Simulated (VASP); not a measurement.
# CuGeOs (P-6m2) in VASP: notebook

One crystal, CuGeOs, is run at these levels: PBE, RPBE; tasks: relaxation of cell and atoms, relaxation of the atoms.

Program: VASP 6.6.1. These are calculated values, not measurements. Logs are shortened: lines on timing, memory, paths and dates and some standing lists are left out, and cuts for length are marked.

## (1) Starting point

It takes space group P-6m2 (No. 187, hexagonal). The conventional cell has a = 3.909 Å, b = 3.909 Å, c = 3.685 Å, α = 90.00°, β = 90.00°, γ = 120.00°. Cu (site symmetry -6m2) is surrounded by 3 Os at 2.26 Å. Around Ge (site symmetry -6m2) lie 6 Os at 2.91 Å and 6 Cu at 2.91 Å. Os (site symmetry -6m2) is surrounded by 3 Cu at 2.26 Å.

The cell was built by a generator and needn't be a form met in nature.

## (2) Relaxation of cell and atoms, PBE

Input file INCAR:

```
SYSTEM = CuGeOs
ALGO     = Fast           ! electronic algorithm
EDIFF    = 1E-6           ! SCF threshold, eV
EDIFFG   = -0.02          ! ionic threshold
ENCUT    = 600            ! plane-wave cutoff, eV
GGA      = PE             ! functional
IBRION   = 2              ! ionic algorithm
ISIF     = 3              ! what is computed and relaxed
ISMEAR   = 1              ! smearing method
LASPH    = .True.         ! aspherical terms in the spheres
LCHARG   = .False.        ! write CHGCAR
LREAL    = .False.        ! projectors in reciprocal space
LWAVE    = .False.        ! write WAVECAR
NELM     = 80             ! most SCF steps
NSW      = 40             ! ionic steps
PREC     = Accurate       ! precision mode
SIGMA    = 0.1            ! smearing width, eV
```

Input file KPOINTS:

```
k-points
0
Gamma
  8 8 7
  0 0 0
```

Input file POSCAR:

```
CuGeOs
1.0
    3.9088875200      0.0000000000      0.0000000000
   -1.9544437600      3.3851958900      0.0000000000
    0.0000000000      0.0000000000      3.6849647600
Cu Ge Os
1 1 1
Direct
    0.0000000000      0.0000000000      0.5000000000
    0.6666666700      0.3333333300      0.0000000000
    0.3333333300      0.6666666700      0.5000000000
```

Potentials or basis: VASP PAW PBE potentials, release 64 (Cu, Ge_d, Os).

Run with:

```bash
> cat potpaw_PBE.64/Cu/POTCAR potpaw_PBE.64/Ge_d/POTCAR potpaw_PBE.64/Os/POTCAR > POTCAR
> mpirun -np 1 vasp_std > vasp.out
```

OUTCAR:

```text
SYSTEM = CuGeOs
   EDIFF = 1E-6
   EDIFFG = -0.02
   ENCUT = 600
   GGA = PE
   IBRION = 2
   ISIF = 3
   ISMEAR = 1
   LASPH = .True.
   LREAL = .False.
   NELM = 80
   NSW = 40
   PREC = Accurate

 ion  position               nearest neighbor table
   1  0.000  0.000  0.500-   3 2.26   3 2.26   3 2.26
   2  0.667  0.333  0.000-   3 2.91   3 2.91   3 2.91   3 2.91   3 2.91   3 2.91
   3  0.333  0.667  0.500-   1 2.26   1 2.26   1 2.26   2 2.91   2 2.91   2 2.91   2 2.91   2 2.91
                             2 2.91

  LATTYP: Found a hexagonal cell.
 ALAT       =     3.9088875200
 C/A-ratio  =     0.9427144529

  Lattice vectors:

 A1 = (   3.9088875200,   0.0000000000,   0.0000000000)
 A2 = (  -1.9544437600,   3.3851958900,   0.0000000000)
 A3 = (   0.0000000000,   0.0000000000,   3.6849647600)

Analysis of symmetry for initial positions (statically):
=====================================================================
 Subroutine PRICEL returns:
 Original cell was already a primitive cell.

 Routine SETGRP: Setting up the symmetry group for a
 hexagonal supercell.

 Subroutine GETGRP returns: Found 12 space group operations
 (whereof 12 operations were pure point group operations)
 out of a pool of 24 trial point group operations.

The static configuration has the point symmetry D_3h.

Analysis of symmetry for dynamics (positions and initial velocities):
=====================================================================
 Subroutine PRICEL returns:
 Original cell was already a primitive cell.

 Routine SETGRP: Setting up the symmetry group for a
 hexagonal supercell.

 Subroutine GETGRP returns: Found 12 space group operations
 (whereof 12 operations were pure point group operations)
 out of a pool of 24 trial point group operations.

The dynamic configuration has the point symmetry D_3h.

 Subroutine INISYM returns: Found 12 space group operations
 (whereof 12 operations are pure point group operations),
 and found     1 'primitive' translations

----------------------------------------------------------------------------------------

                                     Primitive cell

  volume of cell :      48.7607

  direct lattice vectors                    reciprocal lattice vectors
     3.908887520  0.000000000  0.000000000     0.255827264  0.147701940  0.000000000
    -1.954443760  3.385195890  0.000000000     0.000000000  0.295403880  0.000000000
     0.000000000  0.000000000  3.684964760     0.000000000  0.000000000  0.271373016

  length of vectors
     3.908887520  3.908887518  3.684964760     0.295403880  0.295403880  0.271373016

  position of ions in fractional coordinates (direct lattice)
     0.000000000  0.000000000  0.500000000
     0.666666670  0.333333330  0.000000000
     0.333333330  0.666666670  0.500000000

  ion indices of the primitive-cell ions
   primitive index   ion index
                 1           1
                 2           2
                 3           3

----------------------------------------------------------------------------------------

 KPOINTS: k-points

Automatic generation of k-mesh.
 Grid dimensions read from file:
 generate k-points for:    8    8    7

 Generating k-lattice:

  Cartesian coordinates                     Fractional coordinates (reciprocal lattice)
     0.031978408  0.018462742  0.000000000     0.125000000  0.000000000  0.000000000
     0.000000000  0.036925485  0.000000000     0.000000000  0.125000000  0.000000000
     0.000000000  0.000000000  0.038767574     0.000000000  0.000000000  0.142857143

  Length of vectors
     0.036925485  0.036925485  0.038767574

  Shift w.r.t. Gamma in fractional coordinates (k-lattice)
     0.000000000  0.000000000  0.000000000

 Subroutine IBZKPT returns following result:
 ===========================================

 Found     40 irreducible k-points:

 Following reciprocal coordinates:
            Coordinates               Weight
  0.000000  0.000000  0.000000      1.000000
  0.125000 -0.000000  0.000000      6.000000
  0.250000 -0.000000  0.000000      6.000000
  0.375000  0.000000  0.000000      6.000000
  0.500000 -0.000000  0.000000      3.000000
  0.125000  0.125000  0.000000      6.000000
[... 16 lines left out ...]
  0.250000 -0.000000  0.285714     12.000000
  0.375000  0.000000  0.285714     12.000000
 [... further k-points ...]
   k-points           NKPTS =     40   k-points in BZ     NKDIM =     40   number of bands    NBANDS=     20
   number of dos      NEDOS =    301   number of ions     NIONS =      3
   total plane-waves  NPLWV =  30720
   dimension x,y,z NGX =    32 NGY =   32 NGZ =   30
   dimension x,y,z NGXF=    64 NGYF=   64 NGZF=   60
   ions per type =               1   1   1
   NGX,Y,Z   is equivalent  to a cutoff of  13.61, 13.61, 13.53 a.u.
   NGXF,Y,Z  is equivalent  to a cutoff of  27.22, 27.22, 27.07 a.u.
 SYSTEM =  CuGeOs
   PREC   = accura    normal or accurate (medium, high low for compatibility)
   ISTART =      0    job   : 0-new  1-cont  2-samecut
   ICHARG =      2    charge: 1-file 2-atom 10-const
   ISPIN  =      1    spin polarized calculation?
   LNONCOLLINEAR =      F non collinear calculations
   LSORBIT =      F    spin-orbit coupling
   LASPH  =      T    aspherical Exc in radial PAW
   ENCUT  =  600.0 eV  44.10 Ry    6.64 a.u.   7.81  7.81  7.36*2*pi/ulx,y,z
   NELM   =     80;   NELMIN=  2; NELMDL= -5     # of ELM steps
   EDIFF  = 0.1E-05   stopping-criterion for ELM
   LREAL  =      F    real-space projection
   EDIFFG = -.2E-01   stopping-criterion for IOM
   NSW    =     40    number of steps for IOM
   IBRION =      2    ionic relax: 0-MD 1-quasi-New 2-CG
   NFREE  =      1    steps in history (QN), initial steepest desc. (CG)
   ISIF   =      3    stress and relaxation
   ISYM   =      2    0-nonsym 1-usesym 2-fastsym
   POTIM  = 0.5000    time-step for ionic-motion
   TEBEG  =    0.0;   TEEND  =   0.0 temperature during run
   PSTRESS=    0.0 pullay stress
   NELECT =      33.0000    total number of electrons
   NUPDOWN=      -1.0000    fix difference up-down
   EMIN   =  10.00;   EMAX   =-10.00  energy-range for DOS
   EFERMI =   0.00;   METHOD = LEGACY
   ISMEAR =     1;   SIGMA  =   0.10  broadening in eV -4-tet -1-fermi 0-gaus
   EFERMI_NEDOS =   21; number of points for ismear=-14 and -15
   IALGO  =     68    algorithm
   IMIX   =      4    mixing-type and parameters
     AMIX     =   0.40;   BMIX     =  1.00
     AMIX_MAG =   1.60;   BMIX_MAG =  1.00
  volume/ion in A,a.u.               =      16.25       109.68
  Fermi-wavevector in a.u.,A,eV,Ry     =   1.437329  2.716157 28.108456  2.065913
  Thomas-Fermi vector in A             =   2.556418
   LORBIT       =      0    0 simple, 1 ext, 2 COOP (PROOUT), +10 PAW based schemes
   GGA     = PE    functional components
   LHFCALC =     F    Hartree Fock is set to
   AEXX    =    0.0000 exact exchange contribution
   IVDW    =     0    specifies the selected vdW correction
   LEPSILON=     F    determine dielectric tensor
   LRPA    =     F    only Hartree local field effects (RPA)
 conjugate gradient relaxation of ions
 non-spin polarized calculation
 RMM-DIIS sequential band-by-band and
 Methfessel and Paxton  Order N= 1 SIGMA  =   0.10
  energy-cutoff  :      600.00
  volume of cell :       48.76
 maximum number of plane-waves:      1643
 NGX is ok and might be reduce to    32
   NGX = 15   NGY = 15   NGZ = 15

--------------------------------------- Ionic step        1  -------------------------------------------

 number of electron      33.0000009 magnetization

 Free energy of the ion-electron system (eV)
  ---------------------------------------------------
  ext. energy  EPLUGINS =         0.00000000
  ---------------------------------------------------
  free energy    TOTEN  =       -16.31741087 eV

  energy without entropy =      -16.31180847  energy(sigma->0) =      -16.31554340

------------------------ aborting loop because EDIFF is reached ----------------------------------------

  FORCE on cell =-STRESS in cart. coord.  units (eV):
  Direction    XX          YY          ZZ          XY          YZ          ZX
  --------------------------------------------------------------------------------------
  -------------------------------------------------------------------------------------
  Total        4.3923415      4.3923415     -5.4039207     -0.0000000      0.0000000      0.0000000
  in kB      144.3232708    144.3232705   -177.5616739     -0.0000000      0.0000000      0.0000000
  external PRESSURE =      37.0282891 kB  Pullay stress =       0.0000000 kB
[... 92 lines left out ...]
  FREE ENERGIE OF THE ION-ELECTRON SYSTEM (eV)
  ---------------------------------------------------
  free  energy   TOTEN  =       -17.0137555927 eV

  energy  without entropy=      -17.0141942985  energy(sigma->0) =      -17.01390183

[... ionic steps 4 to 15 ...]

--------------------------------------- Ionic step       16  -------------------------------------------

 number of electron      32.9999993 magnetization

------------------------ aborting loop because EDIFF is reached ----------------------------------------

  FORCE on cell =-STRESS in cart. coord.  units (eV):
  Direction    XX          YY          ZZ          XY          YZ          ZX
  --------------------------------------------------------------------------------------
  -------------------------------------------------------------------------------------
  Total       -0.4347995     -0.4347995     -0.3602532      0.0000000     -0.0000000      0.0000000
  in kB      -15.8426959    -15.8426958    -13.1264680      0.0000000     -0.0000000      0.0000000
  external PRESSURE =     -14.9372866 kB  Pullay stress =       0.0000000 kB
[... 59 lines left out ...]
  energy  without entropy=      -17.6444323608  energy(sigma->0) =      -17.64296402

--------------------------------------- Ionic step       18  -------------------------------------------

 number of electron      32.9999998 magnetization

 Free energy of the ion-electron system (eV)
  ---------------------------------------------------
  ext. energy  EPLUGINS =         0.00000000
  ---------------------------------------------------
  free energy    TOTEN  =       -17.64229214 eV

  energy without entropy =      -17.64448868  energy(sigma->0) =      -17.64302432

 E-fermi :   8.2564     XC(G=0): -12.7165

 val. band max:        8.1306983010   @ k =   0.2500   0.1250   0.1429
 cond. band min:       8.2611733538   @ k =   0.2500  -0.0000   0.0000
 fundamental gap:      0.1304750528
 Fermi energy:         8.2564407941

 k-point     1 :       0.0000    0.0000    0.0000
  band No.  band energies     occupation
      1     -17.1490      2.00000
      2     -16.9559      2.00000
      3     -16.9559      2.00000
      4     -16.9372      2.00000
      5     -16.9372      2.00000
      6      -4.4344      2.00000
[... 12 lines left out ...]
     19       9.9284     -0.00000
[... 513 lines left out ...]
      4     -16.9493      2.00000
      5     -16.9477      2.00000
      6      -1.7622      2.00000
[... 12 lines left out ...]
     19       9.6186     -0.00000
     20      11.6993      0.00000

 [... further k-points ...]

------------------------ aborting loop because EDIFF is reached ----------------------------------------

  FORCE on cell =-STRESS in cart. coord.  units (eV):
  Direction    XX          YY          ZZ          XY          YZ          ZX
  --------------------------------------------------------------------------------------
  -------------------------------------------------------------------------------------
  Total       -0.0438039     -0.0438039     -0.0318093      0.0000000      0.0000000     -0.0000000
  in kB       -1.6096414     -1.6096414     -1.1688802      0.0000000      0.0000000     -0.0000000
  external PRESSURE =      -1.4627210 kB  Pullay stress =       0.0000000 kB
[... 18 lines left out ...]
  FREE ENERGIE OF THE ION-ELECTRON SYSTEM (eV)
  ---------------------------------------------------
  free  energy   TOTEN  =       -17.6422921419 eV

  energy  without entropy=      -17.6444886834  energy(sigma->0) =      -17.64302432

 reached required accuracy - stopping structural energy minimisation
```

Run time: 6.8 min. Hardware: 1 thread of Intel Xeon 6975P-C (Granite Rapids), shared host; peak memory 0.22 GiB.

Results:

* Free energy: -17.6423 eV
* Relaxed volume: 14.53 Å³/atom
* Relaxed cell: a = 4.371 Å, b = 4.371 Å, c = 2.635 Å, α = 90.00°, β = 90.00°, γ = 120.00°
* Space group after relaxing (to 0.05 Å): P-6m2 (No. 187)
* Energy gained by relaxing: 441.6 meV/atom
* Ionic steps: 18
* Pressure after relaxing: -0.1 GPa
* Band gap on the k mesh: none (metal or under the smearing width)

Step by step:
```csv
step,energy change (eV),largest force (eV/Å),pressure (GPa),volume (Å³)
1,0.0000,0.0000,3.70,48.76
2,-0.6773,0.0000,-12.92,51.04
3,-0.6963,0.0000,-14.18,51.23
4,-1.1447,0.0000,-8.78,46.69
5,-1.2561,0.0000,-2.85,44.37
6,-1.0735,0.0000,21.24,39.65
7,-1.2701,0.0000,-0.07,43.61
8,-1.2710,0.0000,0.58,43.40
9,-1.2711,0.0000,1.20,43.24
10,-1.2762,0.0000,0.77,43.38
11,-1.3039,0.0000,-0.64,43.77
12,-1.3013,0.0000,-2.36,44.45
13,-1.3215,0.0000,-2.02,44.10
14,-1.3220,0.0000,-1.80,44.07
15,-1.3221,0.0000,-1.86,44.07
16,-1.3231,0.0000,-1.49,43.97
17,-1.3248,0.0000,-0.25,43.67
18,-1.3249,0.0000,-0.15,43.60
```

Final structure:
```
Cu Ge Os
1.0
     4.37130    0.00000    0.00000
    -2.18565    3.78565    0.00000
     0.00000    0.00000    2.63477
Cu Ge Os
1 1 1
Direct
  0.00000 0.00000 0.50000
  0.66667 0.33333 0.00000
  0.33333 0.66667 0.50000
```

Levels at points of the mesh, in eV from the Fermi level:
```tsv
k point	band 12	band 13	band 14	band 15	band 16	band 17	band 18	band 19	band 20
(0.00, 0.00, 0.00)	-3.28	-2.55	-2.55	-1.48	0.59	0.59	1.67	1.67	4.33
(0.50, 0.00, 0.00)	-3.06	-2.59	-2.54	-1.39	-1.36	0.30	0.63	2.45	9.55
```

Spin-orbit coupling is left out, which matters for the levels of Os.

[end of part 1 of 2]
